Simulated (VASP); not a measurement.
# KFeP2O8 (C2/m) in VASP: single point with PBEsol

Aim: the single point of KFeP2O8 with PBEsol.

Program: VASP 6.6.1. These are calculated values, not measurements. Logs are shortened: lines on timing, memory, paths and dates and some standing lists are left out, and cuts for length are marked.

### Step 1. Starting point

Symmetry: C2/m, No. 12, monoclinic system. Conventional cell: a = 8.476 Å, b = 5.105 Å, c = 8.628 Å, α = 90.00°, β = 93.21°, γ = 90.00°. Fe (site symmetry 2/m) is surrounded by 6 O at 1.89 to 1.91 Å. O (site symmetry m) has 1 P at 1.52 Å as nearest neighbours. O (site symmetry m) is surrounded by 1 P at 1.42 Å. O (site symmetry 1) is surrounded by 1 P at 1.51 Å. P (site symmetry m) is surrounded by 4 O at 1.42 to 1.52 Å. K (site symmetry 2/m) is surrounded by 10 O at 3.08 to 3.33 Å.

The cell was built by a generator and needn't be a form met in nature.

### Step 2. Single point, PBEsol

File INCAR:

```
SYSTEM = KFeP2O8
  PREC = Accurate
  ENCUT = 520
  EDIFF = 1E-6
  ISMEAR = 1
  SIGMA = 0.2839
  LREAL = .FALSE.
  LASPH = .TRUE.
  NELM = 100
  ALGO = Fast
  ISIF = 2
  LWAVE = .FALSE.
  LCHARG = .TRUE.
  GGA = PS
  LELF = .TRUE.
  LVHAR = .TRUE.
  NBANDS = 50
```

File KPOINTS:

```
regular mesh
0
G
  6 6 3
  0 0 0
```

File POSCAR:

```
KFeP2O8
1.0
    4.2380262500      2.5523813500      0.0000000000
    4.2380262500     -2.5523813500      0.0000000000
    0.4831470800      0.0000000000     -8.6147784200
Fe O P K
1 8 2 1
Direct
    0.0000000000      0.0000000000      0.5000000000
    0.7888000000      0.7888000000      0.5811000000
    0.2112000000      0.2112000000      0.4189000000
    0.6787000000      0.6787000000      0.8510000000
    0.3213000000      0.3213000000      0.1490000000
    0.3119000000      0.7859000000      0.6478000000
    0.2141000000      0.6881000000      0.3522000000
    0.6881000000      0.2141000000      0.3522000000
    0.7859000000      0.3119000000      0.6478000000
    0.6436000000      0.6436000000      0.6925000000
    0.3564000000      0.3564000000      0.3075000000
    0.0000000000      0.0000000000      0.0000000000
```

Potentials or basis: VASP PAW PBE potentials, release 64 (Fe, O, P, K_sv).

Launch:

```
> cat potpaw_PBE.64/Fe/POTCAR potpaw_PBE.64/O/POTCAR potpaw_PBE.64/P/POTCAR potpaw_PBE.64/K_sv/POTCAR > POTCAR
> mpirun -np 1 vasp_std > vasp.out
```

OUTCAR:

```text
SYSTEM = KFeP2O8
   PREC = Accurate
   ENCUT = 520
   EDIFF = 1E-6
   ISMEAR = 1
   LREAL = .FALSE.
   LASPH = .TRUE.
   NELM = 100
   ISIF = 2
   GGA = PS

 ion  position               nearest neighbor table
   1  0.000  0.000  0.500-   2 1.89   3 1.89   6 1.91   7 1.91   8 1.91   9 1.91
   2  0.789  0.789  0.581-  10 1.52   1 1.89
   3  0.211  0.211  0.419-  11 1.52   1 1.89
   4  0.679  0.679  0.851-  10 1.42
   5  0.321  0.321  0.149-  11 1.42
   6  0.312  0.786  0.648-  10 1.51   1 1.91
   7  0.214  0.688  0.352-  11 1.51   1 1.91
   8  0.688  0.214  0.352-  11 1.51   1 1.91
   9  0.786  0.312  0.648-  10 1.51   1 1.91
  10  0.644  0.644  0.693-   4 1.42   6 1.51   9 1.51   2 1.52
  11  0.356  0.356  0.307-   5 1.42   7 1.51   8 1.51   3 1.52
  12  0.000  0.000  0.000-

  LATTYP: Found a base centered monoclinic cell.
 ALAT       =     8.4760525000
 B/A-ratio  =     0.6022570884
 C/A-ratio  =     1.0179639729
 COS(beta)  =    -0.0559955240

  Lattice vectors:

 A1 = (  -4.2380262500,  -2.5523813500,   0.0000000000)
 A2 = (  -4.2380262500,   2.5523813500,   0.0000000000)
 A3 = (   0.4831470800,   0.0000000000,  -8.6147784200)

Analysis of symmetry for initial positions (statically):
=====================================================================
 Subroutine PRICEL returns:
 Original cell was already a primitive cell.

 Routine SETGRP: Setting up the symmetry group for a
 base centered monoclinic supercell.

 Subroutine GETGRP returns: Found  4 space group operations
 (whereof  4 operations were pure point group operations)
 out of a pool of  4 trial point group operations.

The static configuration has the point symmetry C_2h.

Analysis of symmetry for dynamics (positions and initial velocities):
=====================================================================
 Subroutine PRICEL returns:
 Original cell was already a primitive cell.

 Routine SETGRP: Setting up the symmetry group for a
 base centered monoclinic supercell.

 Subroutine GETGRP returns: Found  4 space group operations
 (whereof  4 operations were pure point group operations)
 out of a pool of  4 trial point group operations.

The dynamic configuration has the point symmetry C_2h.

 Subroutine INISYM returns: Found  4 space group operations
 (whereof  4 operations are pure point group operations),
 and found     1 'primitive' translations

----------------------------------------------------------------------------------------

                                     Primitive cell

  volume of cell :     186.3731

  direct lattice vectors                    reciprocal lattice vectors
     4.238026250  2.552381350  0.000000000     0.117979449  0.195895492  0.006616703
     4.238026250 -2.552381350  0.000000000     0.117979449 -0.195895492  0.006616703
     0.483147080  0.000000000 -8.614778420     0.000000000  0.000000000 -0.116079596

  length of vectors
     4.947273699  4.947273699  8.628316077     0.228774943  0.228774943  0.116079596

  position of ions in fractional coordinates (direct lattice)
     0.000000000  0.000000000  0.500000000
     0.788800000  0.788800000  0.581100000
     0.211200000  0.211200000  0.418900000
     0.678700000  0.678700000  0.851000000
     0.321300000  0.321300000  0.149000000
     0.311900000  0.785900000  0.647800000
     0.214100000  0.688100000  0.352200000
     0.688100000  0.214100000  0.352200000
     0.785900000  0.311900000  0.647800000
     0.643600000  0.643600000  0.692500000
     0.356400000  0.356400000  0.307500000
     0.000000000  0.000000000  0.000000000

  ion indices of the primitive-cell ions
   primitive index   ion index
                 1           1
                 2           2
                 3           3
                 4           4
                 5           5
                 6           6
                 7           7
                 8           8
                 9           9
                10          10
                11          11
                12          12

----------------------------------------------------------------------------------------

 KPOINTS: regular mesh

Automatic generation of k-mesh.
 Grid dimensions read from file:
 generate k-points for:    6    6    3

 Generating k-lattice:

  Cartesian coordinates                     Fractional coordinates (reciprocal lattice)
     0.019663241  0.032649249  0.001102784     0.166666667  0.000000000  0.000000000
     0.019663241 -0.032649249  0.001102784     0.000000000  0.166666667  0.000000000
     0.000000000  0.000000000 -0.038693199     0.000000000  0.000000000  0.333333333

  Length of vectors
     0.038129157  0.038129157  0.038693199

  Shift w.r.t. Gamma in fractional coordinates (k-lattice)
     0.000000000  0.000000000  0.000000000

 Subroutine IBZKPT returns following result:
 ===========================================

 Found     34 irreducible k-points:

 Following reciprocal coordinates:
            Coordinates               Weight
  0.000000  0.000000  0.000000      1.000000
  0.166667 -0.000000 -0.000000      4.000000
  0.333333  0.000000  0.000000      4.000000
  0.500000  0.000000  0.000000      2.000000
  0.166667  0.166667 -0.000000      2.000000
  0.333333  0.166667 -0.000000      4.000000
[... 16 lines left out ...]
 -0.333333  0.166667  0.333333      4.000000
 -0.166667  0.166667  0.333333      4.000000
 [... further k-points ...]
   k-points           NKPTS =     34   k-points in BZ     NKDIM =     34   number of bands    NBANDS=     50
   number of dos      NEDOS =    301   number of ions     NIONS =     12
   total plane-waves  NPLWV = 102400
   dimension x,y,z NGX =    40 NGY =   40 NGZ =   64
   dimension x,y,z NGXF=    80 NGYF=   80 NGZF=  128
   ions per type =               1   8   2   1
   NGX,Y,Z   is equivalent  to a cutoff of  13.44, 13.44, 12.33 a.u.
   NGXF,Y,Z  is equivalent  to a cutoff of  26.88, 26.88, 24.66 a.u.
 SYSTEM =  KFeP2O8
   PREC   = accura    normal or accurate (medium, high low for compatibility)
   ISTART =      0    job   : 0-new  1-cont  2-samecut
   ICHARG =      2    charge: 1-file 2-atom 10-const
   ISPIN  =      1    spin polarized calculation?
   LNONCOLLINEAR =      F non collinear calculations
   LSORBIT =      F    spin-orbit coupling
   LASPH  =      T    aspherical Exc in radial PAW
   ENCUT  =  520.0 eV  38.22 Ry    6.18 a.u.   9.20  9.20 16.04*2*pi/ulx,y,z
   NELM   =    100;   NELMIN=  2; NELMDL= -5     # of ELM steps
   EDIFF  = 0.1E-05   stopping-criterion for ELM
   LREAL  =      F    real-space projection
   EDIFFG = 0.1E-04   stopping-criterion for IOM
   NSW    =      0    number of steps for IOM
   IBRION =     -1    ionic relax: 0-MD 1-quasi-New 2-CG
   NFREE  =      0    steps in history (QN), initial steepest desc. (CG)
   ISIF   =      2    stress and relaxation
   ISYM   =      2    0-nonsym 1-usesym 2-fastsym
   POTIM  = 0.5000    time-step for ionic-motion
   TEBEG  =    0.0;   TEEND  =   0.0 temperature during run
   PSTRESS=    0.0 pullay stress
   NELECT =      75.0000    total number of electrons
   NUPDOWN=      -1.0000    fix difference up-down
   EMIN   =  10.00;   EMAX   =-10.00  energy-range for DOS
   EFERMI =   0.00;   METHOD = LEGACY
   ISMEAR =     1;   SIGMA  =   0.28  broadening in eV -4-tet -1-fermi 0-gaus
   EFERMI_NEDOS =   21; number of points for ismear=-14 and -15
   IALGO  =     68    algorithm
   IMIX   =      4    mixing-type and parameters
     AMIX     =   0.40;   BMIX     =  1.00
     AMIX_MAG =   1.60;   BMIX_MAG =  1.00
  volume/ion in A,a.u.               =      15.53       104.81
  Fermi-wavevector in a.u.,A,eV,Ry     =   1.208651  2.284019 19.875888  1.460837
  Thomas-Fermi vector in A             =   2.344252
   LORBIT       =      0    0 simple, 1 ext, 2 COOP (PROOUT), +10 PAW based schemes
   GGA     = PS    functional components
   LHFCALC =     F    Hartree Fock is set to
   AEXX    =    0.0000 exact exchange contribution
   IVDW    =     0    specifies the selected vdW correction
   LEPSILON=     F    determine dielectric tensor
   LRPA    =     F    only Hartree local field effects (RPA)
 non-spin polarized calculation
 RMM-DIIS sequential band-by-band and
 Methfessel and Paxton  Order N= 1 SIGMA  =   0.28
  energy-cutoff  :      520.00
  volume of cell :      186.37
 maximum number of plane-waves:      5038
 NGX is ok and might be reduce to    40
   NGX = 19   NGY = 19   NGZ = 33

 number of electron      75.0000001 magnetization

 Free energy of the ion-electron system (eV)
  ---------------------------------------------------
  ext. energy  EPLUGINS =         0.00000000
  ---------------------------------------------------
  free energy    TOTEN  =       -83.49778761 eV

  energy without entropy =      -83.46563301  energy(sigma->0) =      -83.48706941

 E-fermi :  -0.4773     XC(G=0):  -8.4672

 val. band max:       -0.4786579952   @ k =   0.5000   0.3333   0.0000
 cond. band min:      -0.4745303008   @ k =  -0.3333   0.5000   0.3333
 fundamental gap:      0.0041276944
 Fermi energy:        -0.4773151025

 k-point     1 :       0.0000    0.0000    0.0000
  band No.  band energies     occupation
      1     -28.2761      2.00000
      2     -21.6889      2.00000
      3     -21.4386      2.00000
      4     -18.7608      2.00000
      5     -18.6124      2.00000
      6     -18.5712      2.00000
[... 41 lines left out ...]
     48       9.3334      0.00000
     49       9.5288      0.00000
[... 1194 lines left out ...]
     48       9.5079      0.00000
     49      10.0583      0.00000

 [... further k-points ...]

 [bands above 49 left out]

------------------------ aborting loop because EDIFF is reached ----------------------------------------

  FORCE on cell =-STRESS in cart. coord.  units (eV):
  Direction    XX          YY          ZZ          XY          YZ          ZX
  --------------------------------------------------------------------------------------
  -------------------------------------------------------------------------------------
  Total        1.1936044      0.7176303     10.6426407      0.0000000      0.0000000     -1.8889028
  in kB       10.2609529      6.1691886     91.4906414      0.0000000      0.0000000    -16.2381621
  external PRESSURE =      35.9735943 kB  Pullay stress =       0.0000000 kB

 VOLUME and BASIS-vectors are now :
 -----------------------------------------------------------------------------
  energy-cutoff  :      520.00
  volume of cell :      186.37
      direct lattice vectors                 reciprocal lattice vectors
     4.238026250  2.552381350  0.000000000     0.117979449  0.195895492  0.006616703
     4.238026250 -2.552381350  0.000000000     0.117979449 -0.195895492  0.006616703
     0.483147080  0.000000000 -8.614778420     0.000000000  0.000000000 -0.116079596

 POSITION                                       TOTAL-FORCE (eV/Angst)
 -----------------------------------------------------------------------------------
      0.24157      0.00000     -4.30739        -0.000000     -0.000000     -0.000000
      6.96667      0.00000     -5.00605         2.807907     -0.000000      1.965962
      1.99253      0.00000     -3.60873        -2.807907     -0.000000     -1.965962
      6.16385      0.00000     -7.33118         1.216375     -0.000000     -5.576127
      2.79534      0.00000     -1.28360        -1.216375     -0.000000      5.576127
      4.96549     -1.20983     -5.58065        -1.555336     -2.586342      0.574552
      3.99371     -1.20983     -3.03412         1.555336     -2.586342     -0.574552
      3.99371      1.20983     -3.03412         1.555336      2.586342     -0.574552
      4.96549      1.20983     -5.58065        -1.555336      2.586342      0.574552
      5.78977      0.00000     -5.96573        -0.328819     -0.000000      4.381390
      3.16943      0.00000     -2.64904         0.328819     -0.000000     -4.381390
      0.00000      0.00000      0.00000        -0.000000     -0.000000     -0.000000
 -----------------------------------------------------------------------------------
    total drift:                                0.000000      0.000000      0.000000

  FREE ENERGIE OF THE ION-ELECTRON SYSTEM (eV)
  ---------------------------------------------------
  free  energy   TOTEN  =       -83.4977876109 eV

  energy  without entropy=      -83.4656330072  energy(sigma->0) =      -83.48706941
```

Wall time 11 min (1 thread of Intel Xeon Platinum 8488C (Sapphire Rapids), shared host); peak memory 0.49 GiB.

What came out:

```yaml
Free_energy: -83.4978 eV
Pressure: 3.6 GPa
Largest_force: 5.707 eV/Å
Band_gap_on_the_k_mesh: none (metal or under the smearing width)
```

Forces in eV/Å, atoms in the order of the input:
```
Fe   0.000  0.000  0.000
O    2.808  0.000  1.966
O   -2.808  0.000 -1.966
O    1.216  0.000 -5.576
O   -1.216  0.000  5.576
O   -1.555 -2.586  0.575
O    1.555 -2.586 -0.575
O    1.555  2.586 -0.575
O   -1.555  2.586  0.575
P   -0.329  0.000  4.381
P    0.329  0.000 -4.381
K    0.000  0.000  0.000
```

Stress tensor (GPa, compression positive):
```
 1.03  0.00 -1.62
 0.00  0.62  0.00
-1.62  0.00  9.15
```

Levels at points of the mesh, in eV from the Fermi level:
```tsv
k point	band 34	band 35	band 36	band 37	band 38	band 39	band 40	band 41	band 42	band 43
(0.00, 0.00, 0.00)	-0.68	-0.61	-0.47	-0.44	-0.19	-0.13	1.44	1.67	5.52	7.72
(0.50, 0.00, 0.00)	-0.74	-0.67	-0.55	-0.41	0.18	0.28	1.19	1.57	7.60	7.66
(0.50, 0.50, 0.00)	-0.69	-0.65	-0.57	-0.20	-0.04	0.35	1.33	1.69	7.73	7.83
```

Caveat: the PAW data sets were made with another functional, which shifts forces and pressure a little; an odd number of electrons without spin polarisation forces a metal; a magnetic or distorted state may lie lower; the run has no spin polarisation; semilocal functionals often make such compounds metallic where correlation or magnetic order opens a gap, which also shifts bond lengths.
